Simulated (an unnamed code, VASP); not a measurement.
# Cross-check of AlGa3N4 between VASP and the unnamed code, part 2 of 3

Aim: how closely do two programs agree when they are given the same cell, functional and k mesh? The cell is generated by rule, not measured, and may not be a known phase. The cell is taken from a series of runs on this material, whose earlier steps may have relaxed, scaled, displaced or heated it; both programs get it as it stands.

VASP 6.6.1 and the unnamed code.

So far: The structure; VASP: zone-centre phonons, LDA.

## 2. VASP: zone-centre phonons, LDA (continued)

Level of this step: LDA; plane waves and PAW (N, Al, Ga_d); invented cell (VASP).

From OUTCAR (step 2):

```text
ion  position               nearest neighbor table
   1  0.245  0.245  0.245-   5 1.88   6 1.93   7 1.93   8 1.93
   2  0.755  0.755  0.245-   5 1.88   6 1.93   7 1.93   8 1.93
   3  0.755  0.245  0.755-   5 1.88   6 1.93   7 1.93   8 1.93
   4  0.245  0.755  0.755-   5 1.88   6 1.93   7 1.93   8 1.93
   5  0.000  0.000  0.000-   1 1.88   2 1.88   3 1.88   4 1.88   6 3.13   7 3.13   8 3.13   7 3.13
                             8 3.13   6 3.13   8 3.13   8 3.13   6 3.13   7 3.13   7 3.13   6 3.13
   6  0.500  0.500  0.000-   1 1.93   2 1.93   3 1.93   4 1.93   5 3.13   5 3.13   5 3.13   5 3.13

  LATTYP: Found a simple cubic cell.
 ALAT       =     4.4267050635

 Subroutine GETGRP returns: Found 24 space group operations
 (whereof 24 operations were pure point group operations)

The static configuration has the point symmetry T_d .

 Found     20 irreducible k-points:

   k-points           NKPTS =     20   k-points in BZ     NKDIM =     20   number of bands    NBANDS=     39

   dimension x,y,z NGX =    36 NGY =   36 NGZ =   36
   dimension x,y,z NGXF=    72 NGYF=   72 NGZF=   72

   ENCUT  =  600.0 eV  44.10 Ry    6.64 a.u.   8.84  8.84  8.84*2*pi/ulx,y,z

   NELECT =      62.0000    total number of electrons

 k-points in reciprocal lattice and weights: Automatic mesh
   0.00000000  0.00000000  0.00000000       0.005
   0.16666667  0.00000000  0.00000000       0.028
   0.33333333  0.00000000  0.00000000       0.028
   0.50000000  0.00000000  0.00000000       0.014
   0.16666667  0.16666667  0.00000000       0.056
   0.33333333  0.16666667  0.00000000       0.111
   0.50000000  0.16666667  0.00000000       0.056
   0.33333333  0.33333333  0.00000000       0.056
   0.50000000  0.33333333  0.00000000       0.056
[...]
0.50000000  0.50000000  0.33333333       0.028
   0.50000000  0.50000000  0.50000000       0.005

 average (electrostatic) potential at core
       1 -61.1572       2 -61.1572       3 -61.1572       4 -61.1572       5 -70.5808
       6 -64.0789       7 -64.0789       8 -64.0789

  Total        0.4999119      0.4999119      0.4999119     -0.0000000     -0.0000000      0.0000000
  in kB        9.2334138      9.2334138      9.2334138     -0.0000000     -0.0000000      0.0000000
  external PRESSURE =       9.2334138 kB  Pullay stress =       0.0000000 kB

  energy-cutoff  :      600.00
  volume of cell :       86.74
      direct lattice vectors                 reciprocal lattice vectors
     4.426705064  0.000000000  0.000000000     0.225901655  0.000000000  0.000000000
     0.000000000  4.426705064  0.000000000     0.000000000  0.225901655  0.000000000
     0.000000000  0.000000000  4.426705064     0.000000000  0.000000000  0.225901655

 POSITION                                       TOTAL-FORCE (eV/Angst)
 -----------------------------------------------------------------------------------
[...]
1 f  =   21.338227 THz   134.072033 2PiTHz  711.766632 cm-1    88.247775 meV
             X         Y         Z           dx          dy          dz
      1.085343  1.085343  1.085343    -0.288675   -0.288675   -0.288675
      3.341362  3.341362  1.085343     0.288675    0.288675   -0.288675
      3.341362  1.085343  3.341362     0.288675   -0.288675    0.288675
      1.085343  3.341362  3.341362    -0.288675    0.288675    0.288675
      0.000000  0.000000  0.000000     0.000000   -0.000000   -0.000000
      2.213353  2.213353  0.000000     0.000000    0.000000    0.000000
      2.213353  0.000000  2.213353     0.000000    0.000000    0.000000
      0.000000  2.213353  2.213353     0.000000   -0.000000    0.000000

   2 f  =   20.818856 THz   130.808728 2PiTHz  694.442273 cm-1    86.099830 meV
             X         Y         Z           dx          dy          dz
      1.085343  1.085343  1.085343    -0.261632   -0.140590    0.402223
      3.341362  3.341362  1.085343     0.261632    0.140590    0.402223
      3.341362  1.085343  3.341362     0.261632   -0.140590   -0.402223
      1.085343  3.341362  3.341362    -0.261632    0.140590   -0.402223
      0.000000  0.000000  0.000000     0.000000   -0.000000    0.000000
      2.213353  2.213353  0.000000     0.000000   -0.000000   -0.000000
      2.213353  0.000000  2.213353     0.000000    0.000000   -0.000000
      0.000000  2.213353  2.213353    -0.000000   -0.000000   -0.000000

   3 f  =   20.818856 THz   130.808728 2PiTHz  694.442273 cm-1    86.099830 meV
             X         Y         Z           dx          dy          dz
      1.085343  1.085343  1.085343     0.313393   -0.383277    0.069884
      3.341362  3.341362  1.085343    -0.313393    0.383277    0.069884
      3.341362  1.085343  3.341362    -0.313393   -0.383277   -0.069884
      1.085343  3.341362  3.341362     0.313393    0.383277   -0.069884
      0.000000  0.000000  0.000000    -0.000000   -0.000000    0.000000
      2.213353  2.213353  0.000000     0.000000    0.000000   -0.000000
      2.213353  0.000000  2.213353    -0.000000   -0.000000    0.000000
      0.000000  2.213353  2.213353     0.000000   -0.000000    0.000000

   4 f  =   20.190724 THz   126.862061 2PiTHz  673.490060 cm-1    83.502088 meV
             X         Y         Z           dx          dy          dz
      1.085343  1.085343  1.085343     0.328990    0.286210    0.378800
      3.341362  3.341362  1.085343     0.328990    0.286210   -0.378800
      3.341362  1.085343  3.341362    -0.163608    0.021208   -0.113798
      1.085343  3.341362  3.341362    -0.163608    0.021208    0.113798
      0.000000  0.000000  0.000000    -0.235870   -0.438446    0.000000
      2.213353  2.213353  0.000000    -0.013480   -0.025056   -0.000000
      2.213353  0.000000  2.213353    -0.013480    0.047400    0.000000
      0.000000  2.213353  2.213353     0.025500   -0.025056    0.000000

   5 f  =   20.190724 THz   126.862061 2PiTHz  673.490060 cm-1    83.502088 meV
             X         Y         Z           dx          dy          dz
      1.085343  1.085343  1.085343     0.279678    0.279678    0.174540
      3.341362  3.341362  1.085343    -0.279678   -0.279678    0.174540
      3.341362  1.085343  3.341362     0.279678   -0.279678    0.174540
      1.085343  3.341362  3.341362    -0.279678    0.279678    0.174540
      0.000000  0.000000  0.000000    -0.000000   -0.000000   -0.497865
      2.213353  2.213353  0.000000    -0.000000    0.000000    0.053824
      2.213353  0.000000  2.213353     0.000000    0.000000   -0.028452
      0.000000  2.213353  2.213353     0.000000   -0.000000   -0.028452

   6 f  =   20.190724 THz   126.862061 2PiTHz  673.490060 cm-1    83.502088 meV
             X         Y         Z           dx          dy          dz
      1.085343  1.085343  1.085343    -0.021208   -0.163608   -0.113798
      3.341362  3.341362  1.085343    -0.021208   -0.163608    0.113798
      3.341362  1.085343  3.341362    -0.286210    0.328990   -0.378800
      1.085343  3.341362  3.341362    -0.286210    0.328990    0.378800
      0.000000  0.000000  0.000000     0.438446   -0.235870   -0.000000
      2.213353  2.213353  0.000000     0.025056   -0.013480    0.000000
      2.213353  0.000000  2.213353     0.025056    0.025500   -0.000000
      0.000000  2.213353  2.213353    -0.047400   -0.013480   -0.000000

   7 f  =   18.491150 THz   116.183322 2PiTHz  616.798372 cm-1    76.473217 meV
             X         Y         Z           dx          dy          dz
      1.085343  1.085343  1.085343    -0.332025    0.326935    0.005090
      3.341362  3.341362  1.085343     0.347632   -0.352722   -0.005090
      3.341362  1.085343  3.341362    -0.347632   -0.326935    0.020698
      1.085343  3.341362  3.341362     0.332025    0.352722   -0.020698
      0.000000  0.000000  0.000000     0.000000    0.000000    0.000000
      2.213353  2.213353  0.000000     0.007307   -0.004422   -0.000000
      2.213353  0.000000  2.213353    -0.007307    0.000000    0.192574
      0.000000  2.213353  2.213353    -0.000000    0.004422   -0.192574

   8 f  =   18.491150 THz   116.183322 2PiTHz  616.798372 cm-1    76.473217 meV
             X         Y         Z           dx          dy          dz
      1.085343  1.085343  1.085343    -0.212783   -0.266246    0.479029
      3.341362  3.341362  1.085343    -0.222615   -0.256414   -0.479029
      3.341362  1.085343  3.341362     0.222615    0.266246    0.043632
      1.085343  3.341362  3.341362     0.212783    0.256414   -0.043632
      0.000000  0.000000  0.000000     0.000000    0.000000    0.000000
      2.213353  2.213353  0.000000     0.148091    0.123366    0.000000
      2.213353  0.000000  2.213353    -0.148091    0.000000   -0.002786
      0.000000  2.213353  2.213353     0.000000   -0.123366    0.002786

   9 f  =   18.491150 THz   116.183322 2PiTHz  616.798372 cm-1    76.473217 meV
             X         Y         Z           dx          dy          dz
      1.085343  1.085343  1.085343     0.275507   -0.231619   -0.043888
      3.341362  3.341362  1.085343     0.247013   -0.203125    0.043888
      3.341362  1.085343  3.341362    -0.247013    0.231619    0.478632
      1.085343  3.341362  3.341362    -0.275507    0.203125   -0.478632
      0.000000  0.000000  0.000000     0.000000   -0.000000    0.000000
      2.213353  2.213353  0.000000     0.123181   -0.148051    0.000000
      2.213353  0.000000  2.213353    -0.123181   -0.000000   -0.008074
      0.000000  2.213353  2.213353     0.000000    0.148051    0.008074

  10 f  =   17.384543 THz   109.230305 2PiTHz  579.885932 cm-1    71.896660 meV
             X         Y         Z           dx          dy          dz
      1.085343  1.085343  1.085343     0.180377    0.178378   -0.393582
      3.341362  3.341362  1.085343    -0.165793   -0.167792   -0.372850
      3.341362  1.085343  3.341362     0.190121   -0.156804   -0.383838
      1.085343  3.341362  3.341362    -0.156049    0.189366   -0.382594
      0.000000  0.000000  0.000000    -0.008092   -0.007176    0.254948
      2.213353  2.213353  0.000000    -0.004087   -0.003624    0.270117
      2.213353  0.000000  2.213353    -0.004087   -0.007603    0.128757
      0.000000  2.213353  2.213353    -0.008574   -0.003624    0.128757

  11 f  =   17.384543 THz   109.230305 2PiTHz  579.885932 cm-1    71.896660 meV
             X         Y         Z           dx          dy          dz
      1.085343  1.085343  1.085343     0.131864   -0.354583    0.180342
      3.341362  3.341362  1.085343     0.120879   -0.365568   -0.204663
      3.341362  1.085343  3.341362    -0.211990   -0.406720   -0.163511
      1.085343  3.341362  3.341362    -0.222974   -0.395735    0.139191
    [... 145 further lines ...]
      2.213353  0.000000  2.213353     0.407933   -0.266155    0.040930
      0.000000  2.213353  2.213353     0.408332   -0.265895    0.040930

 MACROSCOPIC STATIC DIELECTRIC TENSOR IONIC CONTRIBUTION
 ------------------------------------------------------
           4.067438    -0.000000     0.000000
          -0.000000     4.067438     0.000000
          -0.000000     0.000000     4.067438
 ------------------------------------------------------

 ELASTIC MODULI CONTR FROM IONIC RELAXATION (kBar)
 Direction    XX          YY          ZZ          XY          YZ          ZX
 --------------------------------------------------------------------------------
 XX          -2.6278      0.9669      0.9669     -0.0000     -0.0000     -0.0000
 YY           0.9669     -2.6278      0.9669      0.0000      0.0000      0.0000
 ZZ           0.9669      0.9669     -2.6278      0.0000      0.0000     -0.0000
 XY          -0.0000      0.0000     -0.0000   -494.1518     -0.0000     -0.0000
 YZ          -0.0000      0.0000      0.0000     -0.0000   -494.1518     -0.0000
 ZX          -0.0000      0.0000     -0.0000     -0.0000     -0.0000   -494.1518
 --------------------------------------------------------------------------------

 PIEZOELECTRIC TENSOR IONIC CONTR  for field in x, y, z        (C/m^2)
          XX          YY          ZZ          XY          YZ          ZX
  --------------------------------------------------------------------------------
  x     0.00000    -0.00000    -0.00000     0.00000     1.32840    -0.00000
  y     0.00000    -0.00000     0.00000     0.00000    -0.00000     1.32840
  z     0.00000    -0.00000     0.00000     1.32840     0.00000     0.00000
```

(Continued in part 3 of 3.)

[Lines on the potential files, build, host, timing and source positions are cut from VASP's logs without a mark.]

[Logs are printed without paths, hosts, clocks, repeated set-up lines and the standing remarks that a program may print on its own settings, such as how far it seeks lower states.]

[Hosts, paths, dates, database ids (printed as entryN), source tags and the programs' standing remarks are cut or masked in the printed files.]

[VASP runs that did not converge can be left out without a line of their own.]
